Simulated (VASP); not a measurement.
## InP (relaxed from the layer:h-BN structure): computed properties

These are r2SCAN meta-GGA, VASP's PBE PAW potentials (set 64) (plane waves; VASP 6.6.1) values and carry that method's errors.

```
Item                                                                                                 Result
---------------------------------------------  ------------------------------------------------------------
space group                                                                                     P-6m2 (187)
cell                                           a = b = 4.2182 Å, c = 14.7600 Å, α = β = 90.00°, γ = 120.00°
band gap (over mesh and band path)                                                                  1.01 eV
smallest direct gap (over mesh and band path)                                                       1.58 eV
band-edge character                                                                        indirect, K to Γ
```

```
CELL_PARAMETERS angstrom
      4.21824     0.00000     0.00000
     -2.10912     3.65311     0.00000
      0.00000     0.00000    14.75996
ATOMIC_POSITIONS crystal
  In 0.66667 0.33333 0.50000
  P  0.33333 0.66667 0.50000
```

The cell holds vacuum, so volume and density refer to the whole cell. The cell holds a wide vacuum, so values per volume refer to the whole cell. Unless said otherwise, spin-orbit coupling is left out, though it shifts the bands of the heavy elements here.

This is a hypothetical single flat sheet, not bulk zinc-blende InP. It started flat and symmetry kept it flat in the relaxation, so a buckled sheet may be lower in energy and have a different gap. The length c only sets the vacuum between sheets and is no property of the material.
